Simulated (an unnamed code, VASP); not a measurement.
# HfS2 in two plane-wave programs

One calculation is typed for both programs; each brings its own data sets. How far apart do they land? Of the first pair: The cell is taken from a series of runs on this material, whose earlier steps may have relaxed, scaled, displaced or heated it; both programs get it as it stands.

Main program and level: unnamed code; plane waves, with VASP 6.6.1 beside it; PBE with D3(BJ).

## 1. Set-up

It takes space group P-3m1 (No. 164, trigonal). The conventional cell has a = 3.606 Å, b = 3.606 Å, c = 5.767 Å, α = 90.00°, β = 90.00°, γ = 120.00°. Nearest to Hf lie 6 S at 2.54 Å. S has 3 Hf at 2.54 Å nearest. Farther neighbours and most contacts between anions are not listed.

As a file:

```cif
data_structure
_symmetry_space_group_name_H-M 'P 1'
_symmetry_Int_Tables_number 1
_cell_length_a 3.6064
_cell_length_b 3.6064
_cell_length_c 5.7667
_cell_angle_alpha 90.000
_cell_angle_beta 90.000
_cell_angle_gamma 120.000
_cell_volume 64.96
loop_
_atom_site_label
_atom_site_type_symbol
_atom_site_fract_x
_atom_site_fract_y
_atom_site_fract_z
_atom_site_occupancy
Hf1 Hf 0.00000 0.00000 0.00000 1
S2 S 0.66667 0.33333 0.74752 1
S3 S 0.33333 0.66667 0.25248 1
```

## 2. The unnamed code: relaxation of cell and atoms, PBE with D3(BJ)

The unnamed code runs on its PAW soft_1 files.

The relaxed volume is the usual yardstick between codes: in a stiff, nearly cubic crystal its relative difference is about their pressure difference at one cell divided by the bulk modulus.

input.yaml

```yaml
crystal:
  lattice:
    - [3.606433362, 0.0, 0.0]
    - [-1.803216681, 3.1232629085, 0.0]
    - [0.0, 0.0, 5.7667282926]
  atoms:
    - { symbol: Hf, position: [0.0, 0.0, 0.0] }
    - { symbol: S, position: [0.6666666667, 0.3333333333, 0.7475164435] }
    - { symbol: S, position: [0.3333333333, 0.6666666667, 0.2524835565] }
kpoints:
  mp_grid: { grid: [9, 9, 5] }
scf:
  occupations: { method: fermi_dirac, width: 0.02 }
hamiltonian:
  xc: pbe
  pseudopotentials: { kind: paw, paw: { folder: soft_1 } }
  dispersion: d3bj
basis:
  ecutwfc: 600
output:
  forces: true
  stress: true
relax:
  f_tol: 0.005
  max_steps: 70
  cell: { stress_tol: 0.02, p_target: 0 }
```

On the command line:

```bash
> dft run input.yaml --threads 4 --pin off --max-ram 10240MiB --backend cpu --events-out ev --progress --plain --runs-dir out
```

Numbers of over 12 decimals in the logs are rounded to 6 here.

Output:

```text
Engine: dft, aarch64-unknown-linux-gnu
Pseudopotentials: kind: paw
Pseudopotential: Hf, paw, valence charge 26, recommended cutoff 420 eV (normal), soft_1/Hf.paw
Pseudopotential: S, paw, valence charge 6, recommended cutoff 420 eV (normal), soft_1/S.paw
Functional definition: PBE
  parameter kappa = 0.804
  parameter beta = 0.066725
  exchange = pbe_x(kappa = kappa, mu = beta*pi^2/3)
  correlation = pbe_c(beta = beta)
Crystal: 3 atoms, lattice volume = 64.956 Å³
Basis set: ecut = 600 eV, 2177 PW (Γ), exchange–correlation on 60×60×96 points (8 copies of the dense FFT grid, shifted against one another)
Bands: 23, of which v1, the nominal top of the filled ones, is band 19 counted from 1 (18 counted from 0)
Symmetry: 12 space group operations
Space group: P-3m1 (ITA 164), of the structure as read, at distance tolerance 4.0e-5 Å
k-points: 50 of 405
Non-local potential: Hf, projectors of the file, l = 0: 3, l = 1: 2, l = 2: 2, l = 3: 3
Non-local potential: S, projectors of the file, l = 0: 2, l = 1: 2, l = 2: 1
PAW form: soft (Blöchl's): semilocal exchange-correlation on the pseudo side does not see the compensation charge
PAW one-centre angular grid: Hf, 590 points (default); XC on 64 Gauss nodes
PAW one-centre angular grid: S, 110 points (default); XC on 64 Gauss nodes
Initial density: superposition of atomic densities (chi_scale 0.1, normalization cell, long waves kept (reshape's long-wave potential 0.06 eV rms))
Initial wavefunctions: pseudopotential atomic-orbital guess
Functional: x = pbe(κ = 0.804, μ = 0.219515), c = pbe(β = 0.066725)
SCF iter   1: F=—  HF=-17533.581626 eV  |F-HF|=—  |Δ(HF+E_count)|=         —  Δρ=6.16e-2  dr2=7.29e0  ethr=3.10e-3  ⟨swp⟩=6.2  Hψ=5457  notcnv=0
preconditioner: auto → Resta (q_TF=auto, 2.495 Å⁻¹)  ε∞=5.1  [insulator: Δε(μ)=0.315 eV  Ē_g=12.391 eV  σ=0.020 eV  W_gap=1.00  n_scr=22 (ndim 8)  ℏωp=25.2 eV  f_vac=0.014  D(μ)=0.00/eV (n_scr^D=0)  ε∞_Penn≈5.1]
SCF iter   2: F=—  HF=-17532.203064 eV  |F-HF|=—  |Δ(HF+E_count)|=    1.38e0  Δρ=2.46e-2  dr2=6.44e-1  ethr=3.10e-3  ⟨swp⟩=3.1  Hψ=2600  notcnv=0
SCF iter   3: F=—  HF=-17532.033417 eV  |F-HF|=—  |Δ(HF+E_count)|=   1.70e-1  Δρ=1.21e-2  dr2=1.35e-1  ethr=1.70e-3  ⟨swp⟩=2.0  Hψ=2095  notcnv=0
SCF iter   4: F=—  HF=-17532.005780 eV  |F-HF|=—  |Δ(HF+E_count)|=   2.76e-2  Δρ=5.98e-3  dr2=2.38e-2  ethr=3.56e-4  ⟨swp⟩=2.8  Hψ=2353  notcnv=0
SCF iter   5: F=—  HF=-17532.007037 eV  |F-HF|=—  |Δ(HF+E_count)|=   1.26e-3  Δρ=2.04e-3  dr2=2.82e-3  ethr=6.25e-5  ⟨swp⟩=2.0  Hψ=2082  notcnv=0
SCF iter   6: F=—  HF=-17532.008512 eV  |F-HF|=—  |Δ(HF+E_count)|=   1.48e-3  Δρ=4.53e-4  dr2=1.68e-4  ethr=7.42e-6  ⟨swp⟩=2.0  Hψ=2100  notcnv=0
SCF iter   7: F=—  HF=-17532.008799 eV  |F-HF|=—  |Δ(HF+E_count)|=   2.87e-4  Δρ=1.25e-4  dr2=1.92e-5  ethr=4.43e-7  ⟨swp⟩=2.0  Hψ=2116  notcnv=0
SCF iter   8: F=—  HF=-17532.008828 eV  |F-HF|=—  |Δ(HF+E_count)|=   2.84e-5  Δρ=3.14e-5  dr2=6.88e-7  ethr=5.04e-8  ⟨swp⟩=2.0  Hψ=1901  notcnv=0
SCF iter   9: F=-17532.008830 eV  HF=-17532.008829 eV  |F-HF|=1.28e-7  |Δ(HF+E_count)|=   1.60e-6  Δρ=9.37e-6  dr2=7.80e-8  ethr=2.63e-10  ⟨swp⟩=6.0  Hψ=5070  notcnv=0
SCF 1 converged in 9 iterations: F = -17532.008830 eV  dr2 = 7.80e-8
  greatest PAW one-centre occupation: 0.999 electrons in one spin orbital (limit 2), on the Hf atom at site 0 (counted from 0), in its partial waves of l = 0
relax step   1: F+E_penalty+E_count = -17532.00882954 eV  Δ(F+E_penalty+E_count) = +0.000e0 eV  max|allowed force component| = 2.321e-5 eV/Å  Δτ_max = 0.0000 Å  P = -0.009 GPa  Ω = 64.956 Å³  (9 SCF iters, dr2 threshold 1.00e-7 eV, accepted)
Initial density: handed on by an earlier stage of this run
Initial wavefunctions: pseudopotential atomic-orbital guess (no wavefunctions were taken with the density)
iter 1 solved again at ethr=1.07e-6 eV; its pass at ethr=3.10e-3 eV (dr2=4.05e-4 eV) is discarded
SCF iter   1: F=—  HF=-17532.008829 eV  |F-HF|=—  |Δ(HF+E_count)|=         —  Δρ=1.14e-5  dr2=1.35e-7  ethr=1.07e-6  ⟨swp⟩=3.6  Hψ=8643  notcnv=0
eigensolver tolerance schedule: the retry pair's looser diagonalisation over-reported the residual by 3001.78 of it (diagonalisation noise at an unbounded share of the residual, at the tolerance the schedule requests for it); recorded, not acted on — ethr = c·dr2/N_el stays at c = 1.0e-1
preconditioner: auto → Resta (q_TF=auto, 2.495 Å⁻¹)  ε∞=5.6  [insulator: Δε(μ)=0.882 eV  Ē_g=11.761 eV  σ=0.020 eV  W_gap=1.00  n_scr=22 (ndim 8)  ℏωp=25.2 eV  f_vac=0.044  D(μ)=0.00/eV (n_scr^D=0)  ε∞_Penn≈5.6]
SCF iter   2: F=—  HF=-17532.008829 eV  |F-HF|=—  |Δ(HF+E_count)|=   7.26e-7  Δρ=6.22e-6  dr2=4.08e-8  ethr=3.55e-10  ⟨swp⟩=3.6  Hψ=2662  notcnv=0
SCF iter   3: F=—  HF=-17532.008830 eV  |F-HF|=—  |Δ(HF+E_count)|=   4.66e-8  Δρ=4.31e-6  dr2=1.99e-8  ethr=1.07e-10  ⟨swp⟩=3.0  Hψ=2019  notcnv=0
SCF iter   4: F=—  HF=-17532.008830 eV  |F-HF|=—  |Δ(HF+E_count)|=   5.41e-8  Δρ=1.94e-6  dr2=5.51e-9  ethr=5.24e-11  ⟨swp⟩=2.0  Hψ=1900  notcnv=0
SCF iter   5: F=—  HF=-17532.008830 eV  |F-HF|=—  |Δ(HF+E_count)|=  8.29e-10  Δρ=9.50e-7  dr2=9.24e-10  ethr=1.45e-11  ⟨swp⟩=2.0  Hψ=1848  notcnv=0
SCF iter   6: F=—  HF=-17532.008830 eV  |F-HF|=—  |Δ(HF+E_count)|=  1.46e-11  Δρ=3.27e-7  dr2=7.27e-11  ethr=2.43e-12  ⟨swp⟩=2.0  Hψ=1449  notcnv=0
SCF iter   7: F=—  HF=-17532.008830 eV  |F-HF|=—  |Δ(HF+E_count)|=  2.91e-11  Δρ=6.31e-8  dr2=5.44e-12  ethr=1.00e-12  ⟨swp⟩=6.2  Hψ=5945  notcnv=0
SCF iter   8: F=-17532.008830 eV  HF=-17532.008830 eV  |F-HF|=3.64e-12  |Δ(HF+E_count)|=  3.64e-12  Δρ=3.51e-8  dr2=1.98e-12  ethr=1.00e-12  ⟨swp⟩=5.6  Hψ=4954  notcnv=0
SCF 2 converged in 8 iterations: F = -17532.008830 eV  dr2 = 1.98e-12
relax step   2: F+E_penalty+E_count = -17532.00882958 eV  Δ(F+E_penalty+E_count) = -4.660e-8 eV  max|allowed force component| = 9.613e-6 eV/Å  Δτ_max = 0.0000 Å  P = -0.010 GPa  Ω = 64.956 Å³  stress off target by 1.62e-2 GPa  SCF on the basis re-selected at this cell (its energy is not comparable with the rows above)  (8 SCF iters)
basis re-selected at this cell: Δ(F+E_penalty+E_count) = -4.660e-8 eV, ΔP = -0.000 GPa vs the last step (what re-selecting the basis moved, of the pressure what is left beyond the Pulay correction that the steps carried, after the strain that the cell walked since its last selection, with what the two solves' SCF thresholds leave and, on support functions, any second-order correction that the steps lacked; it is no m [...]
SCF converged after 8 iterations
Free energy (F): -17532.008830 eV
Harris-Foulkes:  -17532.008830 eV  (|F-HF|=3.64e-12)
Internal energy: -17532.008830 eV  (E = F + TS)
E sigma→0 (E₀):  -17532.008830 eV
Fermi energy:    9.492326 eV
--- Per-component energies (eV) ---
  E_band       = -213.700118
  E_kinetic    = 617.039439
  E_local      = -9287.811235  (includes V_loc(G=0)·N_el)
  E_nonlocal   = 130.386580
  E_hartree    = 4413.156956
  E_xc         = -444.272099
  E_vxc        = -420.084106  (∫ρ·V_xc dr)
  E_paw        = -8915.143924  (= ΣΔE_a)
  E_vpaw       = -79.544675  (= ΣTr[D̂ρ^β])
  E_aug_tail   = 0.000023  (compensation charges beyond the density's cutoff)
  E_ewald      = -4044.342037
  E_disp       = -1.022533  (pairwise vdW)
  E_smearing   = -0.000000  (= −TS)
  E_closure    = 0.000000  (closes the sum)
  Σ components = -17532.008830   (vs F -17532.008830, Δ=0.00e0)
--- Forces (eV/Å), atoms counted from 1 ---
  atom   1  Hf     0.00000000     0.00000000     0.00000000
  atom   2  S      0.00000000     0.00000000     0.00000961
  atom   3  S     -0.00000000    -0.00000000    -0.00000961
  max |Σ_I F_I| component: 5.30e-31 eV/Å
--- Stress (GPa, compression-positive) ---
       -0.016231      -0.000000      -0.000000
       -0.000000      -0.016231      -0.000000
       -0.000000       0.000000       0.003406
  P = ⅓ Tr σ = -0.0097 GPa (-0.097 kbar)
--- Relaxed structure (1 steps of the walk, 1 accepted, 1 SCFs on fresh bases) ---
  F+E_penalty+E_count = -17532.00882958 eV   max|allowed force component| = 9.613e-6 eV/Å   (the final SCF, on the basis selected at the relaxed cell)
  cell:  # Å, volume = 64.9555 Å³
    - [3.606433, 0.0, 0.0]
    - [-1.803217, 3.123263, 0.0]
    - [0.0, 0.0, 5.7667282926]
  atoms:
    - { symbol: Hf, position: [0.0, 0.0, 0.0] }
    - { symbol: S, position: [0.666667, 0.333333, 0.7475164435] }
    - { symbol: S, position: [0.333333, 0.666667, 0.2524835565] }
```

Together with a second run for the bands (not shown), it took 8 s on 4 threads of Arm Neoverse V1, shared host.

## 3. VASP: relaxation of cell and atoms, PBE with D3(BJ)

The same cell, functional, mesh and smearing now go to VASP, with its own data sets.

Lines of VASP's logs that name or quote its potential files are left out.

INCAR

```
SYSTEM = HfS2
PREC = Accurate
ENCUT = 500
EDIFF = 1E-07
NELM = 120
ISMEAR = -1
SIGMA = 0.02
LREAL = .FALSE.
ALGO = Normal
GGA = PE
IVDW = 12
NBANDS = 17
LASPH = .TRUE.
LORBIT = 11
LWAVE = .FALSE.
LCHARG = .FALSE.
ISIF = 3
IBRION = 2
NSW = 80
EDIFFG = -0.005
GGA_COMPAT = .FALSE.
NELMIN = 4
EFERMI = MIDGAP
KPAR = 2
```

POSCAR

```
HfS2
1.0
    3.6064333620      0.0000000000      0.0000000000
   -1.8032166810      3.1232629085      0.0000000000
    0.0000000000      0.0000000000      5.7667282926
Hf S
1 2
Direct
    0.0000000000      0.0000000000      0.0000000000
    0.6666666667      0.3333333333      0.7475164435
    0.3333333333      0.6666666667      0.2524835565
```

KPOINTS

```
Automatic mesh
0
Gamma
9 9 5
0 0 0
```

Potentials, in the order of the species: Hf_pv and S (PBE family, release 64).

On the command line:

```bash
> mpirun -np 2 vasp_std
```

Output:

```text
[banner, memory and clock lines left out]
running    2 mpi-ranks, on    1 nodes
 distrk:  each k-point on    1 cores,    2 groups
 distr:  one band on    1 cores,    1 groups

 POSCAR found type information on POSCAR HfS
 POSCAR found :  2 types and       3 ions
 LDA part: xc-table for (Slater+PW92), standard interpolation
 POSCAR, INCAR and KPOINTS ok, starting setup
 FFT: planning ... GRIDC
 FFT: planning ... GRID_SOFT
 FFT: planning ... GRID
 WAVECAR not read
 entering main loop
       N       E                     dE             d eps       ncg     rms          rms(c)
DAV:   1     0.901243722911E+02    0.90124E+02   -0.10836E+04  1708   0.112E+03
DAV:   2    -0.195515663042E+02   -0.10968E+03   -0.10693E+03  2212   0.239E+02
DAV:   3    -0.245758857208E+02   -0.50243E+01   -0.50101E+01  2309   0.451E+01
DAV:   4    -0.246328866569E+02   -0.57001E-01   -0.56973E-01  2400   0.556E+00
DAV:   5    -0.246340443299E+02   -0.11577E-02   -0.11575E-02  2410   0.735E-01    0.499E+01
DAV:   6    -0.229613973725E+02    0.16726E+01   -0.46985E+00  1945   0.105E+01    0.371E+01
DAV:   7    -0.229201405213E+02    0.41257E-01   -0.16313E+00  2327   0.744E+00    0.347E+00
DAV:   8    -0.228674292104E+02    0.52711E-01   -0.23752E-01  2038   0.284E+00    0.179E+00
DAV:   9    -0.228637506130E+02    0.36786E-02   -0.29007E-02  2204   0.100E+00    0.671E-01
DAV:  10    -0.228639028113E+02   -0.15220E-03   -0.30795E-03  2151   0.302E-01    0.332E-01
DAV:  11    -0.228639675248E+02   -0.64714E-04   -0.16081E-04  2307   0.864E-02    0.228E-01
DAV:  12    -0.228639556776E+02    0.11847E-04   -0.45740E-05  2074   0.365E-02    0.292E-02
DAV:  13    -0.228639574646E+02   -0.17870E-05   -0.57622E-06  2263   0.142E-02    0.435E-03
DAV:  14    -0.228639576389E+02   -0.17433E-06   -0.46197E-07  2177   0.401E-03    0.419E-03
DAV:  15    -0.228639576722E+02   -0.33311E-07   -0.49611E-08  1448   0.130E-03
   1 F= -.23886219E+02 E0= -.23886219E+02  d E =-.238862E+02
[...]
2 F= -.23885589E+02 E0= -.23885589E+02  d E =0.629945E-03
[...]
3 F= -.23886927E+02 E0= -.23886927E+02  d E =-.707601E-03
[...]
4 F= -.23886927E+02 E0= -.23886927E+02  d E =-.707504E-03
 curvature:  -0.21 expect dE=-0.418E-05 dE for cont linesearch -0.806E-07
 ZBRENT: accuracy reached
 trial: gam=-0.00476 g(F)=  0.713E-05 g(S)=  0.128E-04 ort = 0.356E-04 (trialstep = 0.883E+00)
 search vector abs. value=  0.196E-04
 bond charge predicted
       N       E                     dE             d eps       ncg     rms          rms(c)
DAV:   1    -0.228591210888E+02    0.21205E-03   -0.86162E-04  1725   0.192E-01    0.412E-02
DAV:   2    -0.228591096655E+02    0.11423E-04   -0.56209E-05  2230   0.412E-02    0.158E-02
DAV:   3    -0.228591083420E+02    0.13235E-05   -0.46877E-06  2135   0.131E-02    0.109E-02
DAV:   4    -0.228591077048E+02    0.63718E-06   -0.10639E-06  2310   0.692E-03    0.447E-03
DAV:   5    -0.228591077055E+02   -0.71077E-09   -0.16690E-07  1414   0.278E-03
   5 F= -.23886939E+02 E0= -.23886939E+02  d E =-.122219E-04
 trial-energy change:   -0.000012  1 .order   -0.000013   -0.000017   -0.000008
 step:   1.6723(harm=  1.6723)  dis= 0.00072  next Energy=   -23.886943 (dE=-0.165E-04)
 reached required accuracy - stopping structural energy minimisation
```

Parts of OUTCAR (step 3):

```text
ion  position               nearest neighbor table
   1  0.000  0.000  0.000-   2 2.54   3 2.54   3 2.54   2 2.54   2 2.54   3 2.54
   2  0.667  0.333  0.748-   1 2.54   1 2.54   1 2.54
   3  0.333  0.667  0.252-   1 2.54   1 2.54   1 2.54

  LATTYP: Found a hexagonal cell.
 ALAT       =     3.6064333620
 C/A-ratio  =     1.5990114647

 Subroutine GETGRP returns: Found 12 space group operations
 (whereof 12 operations were pure point group operations)

The static configuration has the point symmetry D_3d.

 Found     50 irreducible k-points:

   k-points           NKPTS =     50   k-points in BZ     NKDIM =     50   number of bands    NBANDS=     17

   dimension x,y,z NGX =    28 NGY =   28 NGZ =   42
   dimension x,y,z NGXF=    56 NGYF=   56 NGZF=   84

   ENCUT  =  500.0 eV  36.75 Ry    6.06 a.u.   6.58  6.58 10.51*2*pi/ulx,y,z

   NELECT =      22.0000    total number of electrons

 k-points in reciprocal lattice and weights: Automatic mesh
   0.00000000  0.00000000  0.00000000       0.002
   0.11111111  0.00000000  0.00000000       0.015
   0.22222222  0.00000000  0.00000000       0.015
   0.33333333  0.00000000  0.00000000       0.015
   0.44444444  0.00000000  0.00000000       0.015
   0.11111111  0.11111111  0.00000000       0.015
   0.22222222  0.11111111  0.00000000       0.030
   0.33333333  0.11111111  0.00000000       0.030
   0.44444444  0.11111111  0.00000000       0.015
[...]
-0.22222222 -0.44444444  0.40000000       0.030
   0.33333333  0.33333333  0.40000000       0.010

 Edisp (eV)   -1.02759

 average (electrostatic) potential at core
       1 -38.8413       2 -86.8888       3 -86.8888

 E-fermi :   4.2085

 k-point     1 :       0.0000    0.0000    0.0000
  band No.  band energies     occupation
    ...
      7       0.8701      2.00000
      8       0.8701      2.00000
      9       3.5894      2.00000
     10       3.5894      2.00000
     11       3.7570      2.00000
     12       5.6378      0.00000
     13       5.6378      0.00000
     14       6.1878      0.00000
     15       8.9720      0.00000
     16       8.9720      0.00000
    ...

 k-point     2 :       0.1111    0.0000    0.0000
  band No.  band energies     occupation
    ...
      7       0.7081      2.00000
      8       0.9451      2.00000
      9       2.7069      2.00000
     10       3.2425      2.00000
     11       3.7215      2.00000
     12       5.6238      0.00000
     13       6.0453      0.00000
     14       6.4136      0.00000
     15       8.6465      0.00000
     16       8.9757      0.00000
    ...

 k-point     3 :       0.2222    0.0000    0.0000
  band No.  band energies     occupation
    ...
      7       0.4478      2.00000
      8       1.1062      2.00000
      9       1.2293      2.00000
     10       2.7010      2.00000
     11       3.3030      2.00000
     12       5.3050      0.00000
     13       6.7172      0.00000
     14       6.9350      0.00000
     15       9.0404      0.00000
     16       9.1975      0.00000
    ...

 Edisp (eV)   -1.02783

  Total      -0.00981    -0.00981     0.00230     0.00000    -0.00000     0.00000
  in kB      -0.24323    -0.24323     0.05698     0.00000    -0.00000     0.00000
  external pressure =       -0.14 kB  Pullay stress =        0.00 kB

  energy-cutoff  :      500.00
  volume of cell :       64.63
      direct lattice vectors                 reciprocal lattice vectors
     3.599366067  0.000000000  0.000000000     0.277826701  0.160403321 -0.000000000
    -1.799683034  3.117142452 -0.000000000    -0.000000000  0.320806641 -0.000000000
     0.000000000  0.000000000  5.759977682    -0.000000000  0.000000000  0.173611784

 POSITION                                       TOTAL-FORCE (eV/Angst)
 -----------------------------------------------------------------------------------
      3.59937      0.00000      0.00000        -0.000000     -0.000000      0.000000
      1.79968      1.03905      4.30662        -0.000000     -0.000000     -0.004403
     -0.00000      2.07809      1.45336         0.000000      0.000000      0.004403
 -----------------------------------------------------------------------------------
    total drift:                                0.000000     -0.000000     -0.000000

  FREE ENERGIE OF THE ION-ELECTRON SYSTEM (eV)
  ---------------------------------------------------
  free  energy   TOTEN  =       -23.8869391695 eV

  energy  without entropy=      -23.8869391695  energy(sigma->0) =      -23.88693917

 reached required accuracy - stopping structural energy minimisation

 total charge
# of ion       s       p       d       tot
------------------------------------------
    1        0.313   6.538   1.456   8.307
    2        1.343   2.432   0.000   3.775
    3        1.343   2.432   0.000   3.775
--------------------------------------------------
tot          2.999  11.402   1.456  15.857

[... 3 further parts left out ...]
```

CONTCAR:

```
HfS2
   1.00000000000000
     3.5993660674842838    0.0000000000000000    0.0000000000000000
    -1.7996830337421419    3.1171424519136437   -0.0000000000000000
     0.0000000000000000    0.0000000000000000    5.7599776821927886
  Hf              S
     1     2
Direct
     1.0000000000000000    0.0000000000000000    0.0000000000000000
     0.6666666667000030    0.3333333332999970    0.7476804331447539
     0.3333333332999970    0.6666666667000030    0.2523195668552460
```

## 4. Side by side

Known differences besides the potentials themselves: the data sets hold 38 valence electrons in the unnamed code (on its PAW soft_1 files) and 22 in VASP; the cutoff is 600 eV in the unnamed code and 500 eV in VASP; the unnamed code adds a Pulay correction to the stress that steers its cell, VASP none. Total energies have different zeros and are not compared.

The two programs side by side:

```tsv
quantity	unnamed code	VASP	difference
volume (Å³)	64.96	64.63	+0.51 %
edge a after relaxation, in the typed setting (Å)	3.606	3.599	+0.19 %
edge c after relaxation, in the typed setting (Å)	5.767	5.760	+0.12 %
```

(Continued in part 2 of 2.)

[Lines on the potential files, build, host, timing and source positions are cut from VASP's logs without a mark.]

[Logs are printed without paths, hosts, clocks, repeated set-up lines and the standing remarks that a program may print on its own settings, such as how far it seeks lower states.]

[Hosts, paths, dates, database ids (printed as entryN), source tags and the programs' standing remarks are cut or masked in the printed files.]

[VASP runs that did not converge can be left out without a line of their own.]
